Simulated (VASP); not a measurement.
# RbLuS2 (P1) in VASP: single point with PBE

Aim: the single point of RbLuS2 with PBE.

Program: VASP 6.6.1. These are calculated values, not measurements. Logs are shortened: lines on timing, memory, paths and dates and some standing lists are left out, and cuts for length are marked.

## Step 1: The cell of the first run

The typed cell holds 4 atoms: a = 3.986 Å, b = 3.932 Å, c = 7.863 Å, α = 104.38°, β = 105.01°, γ = 57.74°.

## Step 2: Single point, PBE

Contents of INCAR:

```
SYSTEM = RbLuS2
  PREC = Accurate
  ENCUT = 520
  EDIFF = 1E-6
  ISMEAR = 0
  SIGMA = 0.1
  LREAL = .FALSE.
  LASPH = .TRUE.
  NELM = 100
  ALGO = Normal
  ISIF = 2
  LWAVE = .FALSE.
  LCHARG = .TRUE.
  GGA = PE
  LELF = .TRUE.
  LVHAR = .TRUE.
  NBANDS = 31
```

Contents of KPOINTS:

```
Automatic mesh
0
G
  4 4 2
  0 0 0
```

Contents of POSCAR:

```
RbLuS2
1.0
    1.9390580000      3.4828390000     -0.0022860000
   -1.8842430000      3.4511910000      0.0175540000
   -0.0561160000     -2.2945300000      7.5205620000
Lu S Rb
1 2 1
Direct
    0.5297240082      0.5004039046      0.5009626753
    0.2679778008      0.1900118433      0.7145557911
    0.7300054126      0.8116915646      0.3146818494
    0.9876229509     -0.0186353955      0.0038990213
```

Potentials or basis: VASP PAW PBE potentials, release 64 (Lu, S, Rb_sv).

Command:

```bash
$ cat potpaw_PBE.64/Lu/POTCAR potpaw_PBE.64/S/POTCAR potpaw_PBE.64/Rb_sv/POTCAR > POTCAR
$ mpirun -np 1 vasp_std > vasp.out
```

OUTCAR:

```text
SYSTEM = RbLuS2
   PREC = Accurate
   ENCUT = 520
   EDIFF = 1E-6
   ISMEAR = 0
   LREAL = .FALSE.
   LASPH = .TRUE.
   NELM = 100
   ISIF = 2
   GGA = PE

 ion  position               nearest neighbor table
   1  0.530  0.500  0.501-   3 2.54   3 2.61   2 2.62   2 2.76   3 2.85   2 2.95   4 4.30   4 4.30
                             4 4.33   4 4.41   4 4.50   4 4.53
   2  0.268  0.190  0.715-   1 2.62   1 2.76   1 2.95   4 3.02   4 3.19   4 3.21
   3  0.730  0.812  0.315-   1 2.54   1 2.61   1 2.85   4 3.18   4 3.21   4 3.38
   4  0.988  0.981  0.004-   2 3.02   3 3.18   2 3.19   3 3.21   2 3.21   3 3.38   1 4.30   1 4.30
                             1 4.33   1 4.41   1 4.50   1 4.53

  LATTYP: Found a triclinic cell.
 ALAT       =     3.9320985675
 B/A-ratio  =     1.0137693906
 C/A-ratio  =     2.0013004616
 COS(alpha) =     0.0079302337
 COS(beta)  =     0.2514401904
 COS(gamma) =     0.5337558714

  Lattice vectors:

 A1 = (   1.8842430000,  -3.4511910000,  -0.0175540000)
 A2 = (  -1.9390580000,  -3.4828390000,   0.0022860000)
 A3 = (   1.9403590000,  -1.1566610000,  -7.5381160000)

Analysis of symmetry for initial positions (statically):
=====================================================================
 Subroutine PRICEL returns:
 Original cell was already a primitive cell.

 Routine SETGRP: Setting up the symmetry group for a
 triclinic supercell.

 Subroutine GETGRP returns: Found  1 space group operations
 (whereof  1 operations were pure point group operations)
 out of a pool of  2 trial point group operations.

The static configuration has the point symmetry C_1 .

Analysis of symmetry for dynamics (positions and initial velocities):
=====================================================================
 Subroutine PRICEL returns:
 Original cell was already a primitive cell.

 Routine SETGRP: Setting up the symmetry group for a
 triclinic supercell.

 Subroutine GETGRP returns: Found  1 space group operations
 (whereof  1 operations were pure point group operations)
 out of a pool of  2 trial point group operations.

The dynamic configuration has the point symmetry C_1 .

 Subroutine INISYM returns: Found  1 space group operations
 (whereof  1 operations are pure point group operations),
 and found     1 'primitive' translations

----------------------------------------------------------------------------------------

                                     Primitive cell

  volume of cell :      99.7462

  direct lattice vectors                    reciprocal lattice vectors
     1.939058000  3.482839000 -0.002286000     0.260613192  0.142056360  0.045286130
    -1.884243000  3.451191000  0.017554000    -0.262542962  0.146197835  0.042646076
    -0.056116000 -2.294530000  7.520562000     0.000692028 -0.000298065  0.132883010

  length of vectors
     3.986241168  3.932098567  7.863006405     0.300250027  0.303514912  0.132885146

  position of ions in fractional coordinates (direct lattice)
     0.529724008  0.500403905  0.500962675
     0.267977801  0.190011843  0.714555791
     0.730005413  0.811691565  0.314681849
     0.987622951  0.981364605  0.003899021

  ion indices of the primitive-cell ions
   primitive index   ion index
                 1           1
                 2           2
                 3           3
                 4           4

----------------------------------------------------------------------------------------

 KPOINTS: Automatic mesh

Automatic generation of k-mesh.
 Grid dimensions read from file:
 generate k-points for:    4    4    2

 Generating k-lattice:

  Cartesian coordinates                     Fractional coordinates (reciprocal lattice)
     0.065153298  0.035514090  0.011321533     0.250000000 -0.000000000  0.000000000
    -0.065635741  0.036549459  0.010661519    -0.000000000  0.250000000  0.000000000
     0.000346014 -0.000149032  0.066441505     0.000000000 -0.000000000  0.500000000

  Length of vectors
     0.075062507  0.075878728  0.066442573

  Shift w.r.t. Gamma in fractional coordinates (k-lattice)
     0.000000000  0.000000000  0.000000000

 Subroutine IBZKPT returns following result:
 ===========================================

 Found     20 irreducible k-points:

 Following reciprocal coordinates:
            Coordinates               Weight
  0.000000  0.000000  0.000000      1.000000
  0.250000 -0.000000  0.000000      2.000000
  0.500000 -0.000000  0.000000      1.000000
  0.000000  0.250000  0.000000      2.000000
  0.250000  0.250000 -0.000000      2.000000
  0.500000  0.250000  0.000000      2.000000
[... 12 lines left out ...]
  0.250000  0.500000  0.500000      2.000000
  0.500000  0.500000  0.500000      1.000000
   k-points           NKPTS =     20   k-points in BZ     NKDIM =     20   number of bands    NBANDS=     31
   number of dos      NEDOS =    301   number of ions     NIONS =      4
   total plane-waves  NPLWV =  54000
   dimension x,y,z NGX =    30 NGY =   30 NGZ =   60
   dimension x,y,z NGXF=    60 NGYF=   60 NGZF=  120
   ions per type =               1   2   1
   NGX,Y,Z   is equivalent  to a cutoff of  12.51, 12.68, 12.69 a.u.
   NGXF,Y,Z  is equivalent  to a cutoff of  25.02, 25.37, 25.37 a.u.
 SYSTEM =  RbLuS2
   PREC   = accura    normal or accurate (medium, high low for compatibility)
   ISTART =      0    job   : 0-new  1-cont  2-samecut
   ICHARG =      2    charge: 1-file 2-atom 10-const
   ISPIN  =      1    spin polarized calculation?
   LNONCOLLINEAR =      F non collinear calculations
   LSORBIT =      F    spin-orbit coupling
   LASPH  =      T    aspherical Exc in radial PAW
   ENCUT  =  520.0 eV  38.22 Ry    6.18 a.u.   7.41  7.31 14.62*2*pi/ulx,y,z
   NELM   =    100;   NELMIN=  2; NELMDL= -5     # of ELM steps
   EDIFF  = 0.1E-05   stopping-criterion for ELM
   LREAL  =      F    real-space projection
   EDIFFG = 0.1E-04   stopping-criterion for IOM
   NSW    =      0    number of steps for IOM
   IBRION =     -1    ionic relax: 0-MD 1-quasi-New 2-CG
   NFREE  =      0    steps in history (QN), initial steepest desc. (CG)
   ISIF   =      2    stress and relaxation
   ISYM   =      2    0-nonsym 1-usesym 2-fastsym
   POTIM  = 0.5000    time-step for ionic-motion
   TEBEG  =    0.0;   TEEND  =   0.0 temperature during run
   PSTRESS=    0.0 pullay stress
   NELECT =      46.0000    total number of electrons
   NUPDOWN=      -1.0000    fix difference up-down
   EMIN   =  10.00;   EMAX   =-10.00  energy-range for DOS
   EFERMI =   0.00;   METHOD = LEGACY
   ISMEAR =     0;   SIGMA  =   0.10  broadening in eV -4-tet -1-fermi 0-gaus
   EFERMI_NEDOS =   21; number of points for ismear=-14 and -15
   IALGO  =     38    algorithm
   IMIX   =      4    mixing-type and parameters
     AMIX     =   0.40;   BMIX     =  1.00
     AMIX_MAG =   1.60;   BMIX_MAG =  1.00
  volume/ion in A,a.u.               =      24.94       168.28
  Fermi-wavevector in a.u.,A,eV,Ry     =   1.264820  2.390163 21.766181  1.599769
  Thomas-Fermi vector in A             =   2.398105
   LORBIT       =      0    0 simple, 1 ext, 2 COOP (PROOUT), +10 PAW based schemes
   GGA     = PE    functional components
   LHFCALC =     F    Hartree Fock is set to
   AEXX    =    0.0000 exact exchange contribution
   IVDW    =     0    specifies the selected vdW correction
   LEPSILON=     F    determine dielectric tensor
   LRPA    =     F    only Hartree local field effects (RPA)
 non-spin polarized calculation
 Gauss-broadening in eV      SIGMA  =   0.10
  energy-cutoff  :      520.00
  volume of cell :       99.75
 maximum number of plane-waves:      2702
 NGX is ok and might be reduce to    30
   NGX = 15   NGY = 15   NGZ = 29

 number of electron      46.0000003 magnetization

 Free energy of the ion-electron system (eV)
  ---------------------------------------------------
  ext. energy  EPLUGINS =         0.00000000
  ---------------------------------------------------
  free energy    TOTEN  =       -20.58756194 eV

  energy without entropy =      -20.58756194  energy(sigma->0) =      -20.58756194

 E-fermi :   2.7080     XC(G=0):  -9.4712

 val. band max:        2.1802297875   @ k =   0.0000   0.0000   0.0000
 cond. band min:       4.1360101540   @ k =   0.0000   0.5000   0.5000
 fundamental gap:      1.9557803665
 Fermi energy:         2.7080049619

 k-point     1 :       0.0000    0.0000    0.0000
  band No.  band energies     occupation
      1     -52.9075      2.00000
      2     -23.7720      2.00000
      3     -23.6451      2.00000
      4     -23.5613      2.00000
      5     -23.5261      2.00000
      6      -9.7864      2.00000
[... 23 lines left out ...]
     30       8.0732      0.00000
     31       8.8778      0.00000

 k-point     2 :       0.2500   -0.0000    0.0000
  band No.  band energies     occupation
      1     -52.9056      2.00000
      2     -23.7324      2.00000
      3     -23.6373      2.00000
      4     -23.6181      2.00000
      5     -23.5482      2.00000
      6      -9.5469      2.00000
[... 23 lines left out ...]
     30       8.4246      0.00000
     31       9.3084      0.00000

 k-point     3 :       0.5000   -0.0000    0.0000
  band No.  band energies     occupation
      1     -52.9038      2.00000
      2     -23.7016      2.00000
      3     -23.6856      2.00000
      4     -23.6164      2.00000
      5     -23.5615      2.00000
      6      -9.4554      2.00000
[... 23 lines left out ...]
     30       9.4547      0.00000
     31       9.5613      0.00000

 k-point     4 :       0.0000    0.2500    0.0000
  band No.  band energies     occupation
      1     -52.9054      2.00000
      2     -23.7306      2.00000
      3     -23.6330      2.00000
      4     -23.6044      2.00000
      5     -23.5762      2.00000
      6      -9.4660      2.00000
[... 499 lines left out ...]
     30       8.8764      0.00000
     31       9.2925      0.00000

 k-point    19 :       0.2500    0.5000    0.5000
  band No.  band energies     occupation
      1     -52.9039      2.00000
      2     -23.6973      2.00000
      3     -23.6573      2.00000
      4     -23.6125      2.00000
      5     -23.6072      2.00000
      6      -9.2377      2.00000
[... 23 lines left out ...]
     30       8.8251      0.00000
     31       9.4027      0.00000

 k-point    20 :       0.5000    0.5000    0.5000
  band No.  band energies     occupation
      1     -52.9045      2.00000
      2     -23.7090      2.00000
      3     -23.6803      2.00000
      4     -23.6145      2.00000
      5     -23.5623      2.00000
      6      -9.4471      2.00000
[... 23 lines left out ...]
     30       9.3500      0.00000
     31       9.6433      0.00000

------------------------ aborting loop because EDIFF is reached ----------------------------------------

  FORCE on cell =-STRESS in cart. coord.  units (eV):
  Direction    XX          YY          ZZ          XY          YZ          ZX
  --------------------------------------------------------------------------------------
  -------------------------------------------------------------------------------------
  Total        3.2703527      1.7242991      2.2542156     -0.7577163      0.6423184     -1.4471558
  in kB       52.5301735     27.6966248     36.2084307    -12.1708486     10.3172655    -23.2449994
  external PRESSURE =      38.8117430 kB  Pullay stress =       0.0000000 kB

 VOLUME and BASIS-vectors are now :
 -----------------------------------------------------------------------------
  energy-cutoff  :      520.00
  volume of cell :       99.75
      direct lattice vectors                 reciprocal lattice vectors
     1.939058000  3.482839000 -0.002286000     0.260613192  0.142056360  0.045286130
    -1.884243000  3.451191000  0.017554000    -0.262542962  0.146197835  0.042646076
    -0.056116000 -2.294530000  7.520562000     0.000692028 -0.000298065  0.132883010

 POSITION                                       TOTAL-FORCE (eV/Angst)
 -----------------------------------------------------------------------------------
      0.05617      2.42246      3.77509        -0.341635     -0.203754      1.057650
      0.12150     -0.05048      5.37658        -0.710201      0.102268     -0.816332
     -0.13156      4.62175      2.37916         0.969473     -0.075108     -0.340657
      0.06571      6.81766      0.04429         0.082363      0.176594      0.099339
 -----------------------------------------------------------------------------------
    total drift:                               -0.000262     -0.000344     -0.000064

  FREE ENERGIE OF THE ION-ELECTRON SYSTEM (eV)
  ---------------------------------------------------
  free  energy   TOTEN  =       -20.5875619376 eV

  energy  without entropy=      -20.5875619376  energy(sigma->0) =      -20.58756194
```

Wall time 35 s (1 thread of Intel Xeon 6975P-C (Granite Rapids), shared host); peak memory 0.26 GiB.

What came out:

* Free energy: -20.5876 eV
* Pressure: 3.9 GPa
* Largest force: 1.130 eV/Å
* Band gap on the k mesh: 1.96 eV (least direct gap 2.72 eV)

Forces on the atoms (eV/Å):
```
Lu  -0.342 -0.204  1.058
S   -0.710  0.102 -0.816
S    0.969 -0.075 -0.341
Rb   0.082  0.177  0.099
```

Caveat: the k points lie up to 0.47 Å⁻¹ apart; spin-orbit coupling is left out, which moves the levels of the heavy elements; forces of over 1 eV/Å act on the atoms, so gaps and moduli don't describe the material at rest.
